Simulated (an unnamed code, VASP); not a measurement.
# Be2Ge: VASP beside the unnamed code, part 2 of 2

One calculation is typed for both programs; each brings its own data sets. How far apart do they land? The cell is generated by rule, not measured, and may not be a known phase. The cell is taken from a series of runs on this material, whose earlier steps may have relaxed, scaled, displaced or heated it; both programs get it as it stands.

VASP 6.6.1 and the unnamed code.

So far: Set-up; the unnamed code: relaxation of cell and atoms, PBEsol.

## (3) VASP: relaxation of cell and atoms, PBEsol

Level of this step: PBEsol; plane waves and PAW (Ge_d, Be); invented cell (VASP).

The same cell, functional, mesh and smearing now go to VASP, with its own data sets.

Lines of VASP's logs that name or quote its potential files are left out.

Input file INCAR:

```
SYSTEM = Be2Ge
PREC = Accurate
ENCUT = 600
EDIFF = 1E-07
NELM = 120
ISMEAR = 1
SIGMA = 0.15
LREAL = .FALSE.
ALGO = Normal
GGA = PS
NBANDS = 24
LORBIT = 11
LWAVE = .FALSE.
LCHARG = .FALSE.
ISIF = 3
IBRION = 2
NSW = 80
EDIFFG = -0.005
LASPH = .TRUE.
GGA_COMPAT = .FALSE.
NELMIN = 4
KPAR = 2
```

Input file POSCAR:

```
Be2Ge
1.0
    0.0000000000      2.6658020000      2.6658020000
   -2.6658020000      2.6658020000      0.0000000000
   -2.6658020000     -2.6658020000      5.3316040000
Ge Be
2 4
Direct
    0.0410540618      0.9794729691      0.0000000000
    0.9589459382      0.5205270309      0.5000000000
    0.7928800601      0.6035599699      0.8749999531
    0.7071199399      0.1464400300      0.3750000469
    0.2071199399      0.8964400300      0.6250000469
    0.2928800601      0.3535599699      0.1249999531
```

Input file KPOINTS:

```
Automatic mesh
0
Gamma
12 12 10
0 0 0
```

The projector-augmented-wave data sets are Ge_d and Be (PBE family, release 64).

Command:

```
$ mpirun -np 2 vasp_std
```

Numbers of over 12 decimals in the logs are rounded to 6 here.

What it wrote:

```text
[banner, memory and clock lines left out]
running    2 mpi-ranks, on    1 nodes
 distrk:  each k-point on    1 cores,    2 groups
 distr:  one band on    1 cores,    1 groups

 POSCAR found type information on POSCAR GeBe
 POSCAR found :  2 types and       6 ions
|                                                                             |
|               ----> ADVICE to this user running VASP <----                  |
|                                                                             |
|     You enforced a specific xc type in the INCAR file but a different       |
|     [... a line on the potential file left out ...]
|     I HOPE YOU KNOW WHAT YOU ARE DOING!                                     |
|                                                                             |

 LDA part: xc-table for (Slater+PW92), standard interpolation
|                                                                             |
|           W    W    AA    RRRRR   N    N  II  N    N   GGGG   !!!           |
|           W    W   A  A   R    R  NN   N  II  NN   N  G    G  !!!           |
|           W    W  A    A  R    R  N N  N  II  N N  N  G       !!!           |
|           W WW W  AAAAAA  RRRRR   N  N N  II  N  N N  G  GGG   !            |
|           WW  WW  A    A  R   R   N   NN  II  N   NN  G    G                |
|           W    W  A    A  R    R  N    N  II  N    N   GGGG   !!!           |
|                                                                             |
|     Your reciprocal lattice and k-lattice belong to different lattice       |
|     classes:                                                                |
|                                                                             |
|        The reciprocal lattice is rhombohedral (trigonal),                   |
|        whereas your k-lattice is base-centered monoclinic.                  |
|                                                                             |
|     Results are often still useful ...                                      |
|                                                                             |

 POSCAR, INCAR and KPOINTS ok, starting setup
 FFT: planning ... GRIDC
 FFT: planning ... GRID_SOFT
 FFT: planning ... GRID
 WAVECAR not read
 entering main loop
       N       E                     dE             d eps       ncg     rms          rms(c)
DAV:   1     0.256487334984E+03    0.25649E+03   -0.19067E+04 22168   0.366E+03
DAV:   2     0.172721220204E+02   -0.23922E+03   -0.23265E+03 19304   0.734E+02
DAV:   3    -0.233652769070E+02   -0.40637E+02   -0.40219E+02 24376   0.170E+02
DAV:   4    -0.248403012507E+02   -0.14750E+01   -0.14742E+01 23240   0.376E+01
DAV:   5    -0.248684485955E+02   -0.28147E-01   -0.28145E-01 24784   0.601E+00    0.458E+00
DAV:   6    -0.246602521580E+02    0.20820E+00   -0.80520E-02 24680   0.366E+00    0.256E+00
DAV:   7    -0.245632972039E+02    0.96955E-01   -0.10386E-01 24288   0.331E+00    0.264E-01
DAV:   8    -0.245631616886E+02    0.13552E-03   -0.78259E-03 23680   0.135E+00    0.784E-02
DAV:   9    -0.245631689420E+02   -0.72534E-05   -0.51691E-04 26264   0.248E-01    0.210E-02
DAV:  10    -0.245631725681E+02   -0.36261E-05   -0.27520E-05 24104   0.444E-02    0.113E-02
DAV:  11    -0.245631751805E+02   -0.26123E-05   -0.48396E-06 23632   0.224E-02    0.190E-03
DAV:  12    -0.245631751209E+02    0.59543E-07   -0.48237E-07 24184   0.106E-02
   1 F= -.24563175E+02 E0= -.24563353E+02  d E =-.245632E+02
[... from here on, the cycles between the ionic steps are left out ...]
   2 F= -.24564900E+02 E0= -.24565035E+02  d E =-.172467E-02
  33 F= -.24570063E+02 E0= -.24570246E+02  d E =-.376712E-04
  34 F= -.24570063E+02 E0= -.24570245E+02  d E =-.377137E-04
  35 F= -.24570080E+02 E0= -.24570264E+02  d E =-.178001E-04
  36 F= -.24570121E+02 E0= -.24570307E+02  d E =-.580903E-04
  37 F= -.24570144E+02 E0= -.24570334E+02  d E =-.812075E-04
  38 F= -.24570154E+02 E0= -.24570345E+02  d E =-.105678E-04
  39 F= -.24570179E+02 E0= -.24570371E+02  d E =-.348439E-04
  40 F= -.24570198E+02 E0= -.24570394E+02  d E =-.543381E-04
  41 F= -.24570199E+02 E0= -.24570394E+02  d E =-.550564E-04
  42 F= -.24570213E+02 E0= -.24570407E+02  d E =-.135803E-04
  43 F= -.24570231E+02 E0= -.24570425E+02  d E =-.317307E-04
  44 F= -.24570232E+02 E0= -.24570426E+02  d E =-.329895E-04
 curvature:  -2.44 expect dE=-0.458E-04 dE for cont linesearch -0.138E-06
 trial: gam= 0.74439 g(F)=  0.475E-05 g(S)=  0.140E-04 ort =-0.166E-05 (trialstep = 0.105E+01)
 search vector abs. value=  0.434E-04
 bond charge predicted
       N       E                     dE             d eps       ncg     rms          rms(c)
DAV:   1    -0.245703009762E+02   -0.68995E-04   -0.32420E-03 30144   0.589E-01    0.460E-02
DAV:   2    -0.245702561534E+02    0.44823E-04   -0.98255E-05 24040   0.151E-01    0.239E-02
DAV:   3    -0.245702424324E+02    0.13721E-04   -0.25467E-05 26848   0.701E-02    0.662E-03
DAV:   4    -0.245702420134E+02    0.41900E-06   -0.42371E-06 24328   0.292E-02    0.257E-03
DAV:   5    -0.245702420599E+02   -0.46570E-07   -0.21937E-07 18584   0.617E-03
  45 F= -.24570242E+02 E0= -.24570435E+02  d E =-.101209E-04
 trial-energy change:   -0.000010  1 .order   -0.000007   -0.000018    0.000005
 step:   0.9291(harm=  0.8397)  dis= 0.00045  next Energy=   -24.570242 (dE=-0.104E-04)
 reached required accuracy - stopping structural energy minimisation
```

Hardware: 2 MPI ranks of AMD EPYC 9R45 (Zen 5), shared host.

OUTCAR, selected parts (step 3):

```text
ion  position               nearest neighbor table
   1  0.041  0.979  0.000-   6 2.30   3 2.31   3 2.31   6 2.31   6 2.31   3 2.31   5 2.32   4 2.32

  LATTYP: Found a trigonal (rhomboedric) cell.
 ALAT       =     6.5298546553
 COS(alpha) =     0.8333333333

 Subroutine GETGRP returns: Found  4 space group operations
 (whereof  2 operations were pure point group operations)

The static configuration has the point symmetry C_1h.
 The point group associated with its full space group is C_2h.

 Found    398 irreducible k-points:

   k-points           NKPTS =    398   k-points in BZ     NKDIM =    398   number of bands    NBANDS=     24

   dimension x,y,z NGX =    30 NGY =   30 NGZ =   54
   dimension x,y,z NGXF=    60 NGYF=   60 NGZF=  108

   ENCUT  =  600.0 eV  44.10 Ry    6.64 a.u.   7.53  7.53 13.04*2*pi/ulx,y,z

   NELECT =      36.0000    total number of electrons

 k-points in reciprocal lattice and weights: Automatic mesh
   0.00000000  0.00000000  0.00000000       0.001
   0.08333333  0.00000000  0.00000000       0.001
   0.16666667  0.00000000  0.00000000       0.001
   0.25000000  0.00000000 -0.00000000       0.001
   0.33333333  0.00000000  0.00000000       0.001
   0.41666667  0.00000000 -0.00000000       0.001
   0.50000000  0.00000000 -0.00000000       0.001
   0.00000000  0.08333333 -0.00000000       0.003
   0.16666667  0.08333333  0.00000000       0.003
[...]
0.16666667  0.50000000  0.50000000       0.003
   0.25000000  0.50000000  0.50000000       0.001

 average (electrostatic) potential at core
       1 -72.4612       2 -72.4612       3 -34.5203       4 -34.5165       5 -34.5203
       6 -34.5165

 E-fermi :   6.6726

 k-point     1 :       0.0000    0.0000    0.0000
  band No.  band energies     occupation
    ...
     12      -3.9131      2.00000
     13      -0.9684      2.00000
     14       4.8079      2.00000
     15       4.9844      2.00000
     16       6.6886      0.82049
     17       6.9434     -0.02843
     18       7.1381     -0.00010
     19       7.2515     -0.00000
     20       7.3134     -0.00000
     21       7.6799     -0.00000
    ...

 k-point     2 :       0.0833    0.0000    0.0000
  band No.  band energies     occupation
    ...
     14       4.3517      2.00000
     15       4.4553      2.00000
     16       5.5711      2.00000
     17       6.4144      2.03527
     18       6.5732      1.89202
     19       7.6747     -0.00000
     20       7.8023     -0.00000
     21       8.2164     -0.00000
     22       8.4953     -0.00000
     23       8.5789     -0.00000
    ...

 k-point     3 :       0.1667    0.0000    0.0000
  band No.  band energies     occupation
    ...
     14       3.2143      2.00000
     15       3.7841      2.00000
     16       3.8091      2.00000
     17       5.8422      2.00000
     18       6.0712      2.00000
     19       7.4105     -0.00000
     20       8.4003     -0.00000
     21       8.7451     -0.00000
     22       8.8061     -0.00000
     23       9.7646      0.00000
    ...

  Total        0.0141711      0.0141711      0.0235232     -0.0067205     -0.0009312     -0.0009312
  in kB        0.3002911      0.3002911      0.4984669     -0.1424108     -0.0197329     -0.0197332
  external PRESSURE =       0.3663497 kB  Pullay stress =       0.0000000 kB

  energy-cutoff  :      600.00
  volume of cell :       75.61
      direct lattice vectors                 reciprocal lattice vectors
    -0.013269639  2.676739341  2.676425958     0.188634799  0.188634799  0.185910963
    -2.690008980  2.690008980 -0.000000000    -0.280190385  0.091555586 -0.092955482
    -2.612711619 -2.612711619  5.301982455    -0.095222321 -0.095222321  0.094761361

 POSITION                                       TOTAL-FORCE (eV/Angst)
 -----------------------------------------------------------------------------------
     -5.22124      0.15878      5.46345         0.002698      0.002698      0.001226
     -2.74611      2.63391      5.16595        -0.002698     -0.002698     -0.001226
     -3.88986      1.49016      6.83276         0.000901      0.000901     -0.000838
     -1.41095      1.27905      3.85590         0.001382      0.001382      0.001800
     -4.07749      1.30253      3.79664        -0.000901     -0.000901      0.000838
     -1.25368      1.43633      1.47152        -0.001382     -0.001382     -0.001800
 -----------------------------------------------------------------------------------
    total drift:                                0.000000     -0.000000      0.000000

  FREE ENERGIE OF THE ION-ELECTRON SYSTEM (eV)
  ---------------------------------------------------
  free  energy   TOTEN  =       -24.5702420599 eV

  energy  without entropy=      -24.5708195390  energy(sigma->0) =      -24.57043455

 reached required accuracy - stopping structural energy minimisation

 total charge
# of ion       s       p       d       tot
------------------------------------------
    1        1.084   1.565  10.006  12.655
    2        1.084   1.565  10.006  12.655
    3        0.368   0.598   0.000   0.966
    4        0.370   0.598   0.000   0.967
    5        0.368   0.598   0.000   0.966
    6        0.370   0.598   0.000   0.967
--------------------------------------------------
tot          3.644   5.521  20.012  29.178

[... 3 further parts left out ...]
```

The run keeps the 4 symmetry operations of its start, so it cannot find a distortion of lower symmetry.

## (4) Differences

Known differences besides the potentials themselves: the cutoff is 420 eV in the unnamed code and 600 eV in VASP; the unnamed code makes its cores anew for this functional, VASP keeps those of its PBE data sets; the unnamed code adds a Pulay correction to the stress that steers its cell, VASP none. Total energies have different zeros and are not compared.

Both answers:

```tsv
quantity	unnamed code	VASP	difference
volume (Å³)	75.48	75.61	-0.17 %
edge a after relaxation, in the typed setting (Å)	3.784	3.785	-0.04 %
edge b after relaxation, in the typed setting (Å)	3.803	3.804	-0.03 %
edge c after relaxation, in the typed setting (Å)	6.458	6.463	-0.07 %
```

## (5) Outcome

| Quantity | Value |
| --- | --- |
| difference in volume (relaxation of cell and atoms, PBEsol) | -0.17 % |

The difference in volume is -0.17 % (relaxation of cell and atoms, PBEsol), within the 1.2 % picked in this series as the mark of a large difference, as far as the stopping tolerances let one tell. Such differences can come from data sets, numerical settings and the points named under the comparisons, not from the functional's error against experiment.

[Lines on the potential files, build, host, timing and source positions are cut from VASP's logs without a mark.]

[Logs are printed without paths, hosts, clocks, repeated set-up lines and the standing remarks that a program may print on its own settings, such as how far it seeks lower states.]

[Hosts, paths, dates, database ids (printed as entryN), source tags and the programs' standing remarks are cut or masked in the printed files.]

[VASP runs that did not converge can be left out without a line of their own.]
